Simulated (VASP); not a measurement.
A VASP calculation is set up with these files.

### INCAR
```
SYSTEM = AlN
PREC = Accurate
ENCUT = 520
EDIFF = 1E-6
NELM = 100
ALGO = Normal
LREAL = .FALSE.
LASPH = .TRUE.
ISMEAR = 0
SIGMA = 0.05
GGA = PE
LWAVE = .FALSE.
LCHARG = .FALSE.
ISIF = 2
NBANDS = 3
```

### KPOINTS
```
Automatic mesh
0
Gamma
8 8 8
0 0 0
```

**POSCAR**
```
AlN
1
    0.0000000000     2.2338000000     2.2338000000
    2.2338000000     0.0000000000     2.2338000000
    2.2338000000     2.2338000000     0.0000000000
Al N
1 1
Direct
  0.0000000000   0.0000000000   0.0000000000
  0.2500000000   0.2500000000   0.2500000000
```

POTCAR, in this order: Al N (PBE.64 set). Program: vasp_std.

Output of the run:

### standard output
```
 POSCAR found type information on POSCAR AlN
 POSCAR found :  2 types and       2 ions
 Reading from existing POTCAR
 Reading from existing POTCAR
 LDA part: xc-table for (Slater+PW92), standard interpolation

 -----------------------------------------------------------------------------
|                                                                             |
|     EEEEEEE  RRRRRR   RRRRRR   OOOOOOO  RRRRRR      ###     ###     ###     |
|     E        R     R  R     R  O     O  R     R     ###     ###     ###     |
|     E        R     R  R     R  O     O  R     R     ###     ###     ###     |
|     EEEEE    RRRRRR   RRRRRR   O     O  RRRRRR       #       #       #      |
|     E        R   R    R   R    O     O  R   R                               |
|     E        R    R   R    R   O     O  R    R      ###     ###     ###     |
|     EEEEEEE  R     R  R     R  OOOOOOO  R     R     ###     ###     ###     |
|                                                                             |
|     The number of bands is not sufficient to hold all electrons. I am       |
|     sorry, but this calculation does not make sense. If you want to         |
|     calculate only selected states, you need to set either EFERMI or        |
|     EREF. EREF specifies around which energy states are supposed to be      |
|     calculated.                                                             |
|     I found NBANDS = 3, NELECT = 8.                                         |
|                                                                             |
|       ---->  I REFUSE TO CONTINUE WITH THIS SICK JOB ... BYE!!! <----       |
|                                                                             |
 -----------------------------------------------------------------------------
```

### Question
Read input and log: which fault makes this run stop?
A) LSORBIT needs the non-collinear program vasp_ncl
B) NSW = 0, so the ions never move
C) NBANDS is too small to hold all electrons
D) a metal was run with a tiny SIGMA on a coarse mesh

### Answer
C, NBANDS is too small to hold all electrons. VASP stops with an error: The number of bands is not sufficient to hold all electrons. I am sorry, but this calculation does not make sense. If you want to calculate only selected states, you need to set either EFERMI or EREF. EREF specifies around which energy states are supposed to be calculated. I found NBANDS = 3, NELECT = 8. ----> I REFUSE TO CONTINUE WITH THIS SICK JOB ... BYE!!! <----

To mend it, remove NBANDS.

The mended run (PBE GGA, plane waves, VASP's PBE PAW potentials (set 64)) converges, and its OSZICAR ends with
```
   1 F= -.14822460E+02 E0= -.14822460E+02  d E =-.577249E-16
```

The compound is AlN in the zinc blende structure, a metastable form; wurtzite is the usual one. The cell was not relaxed at this level.
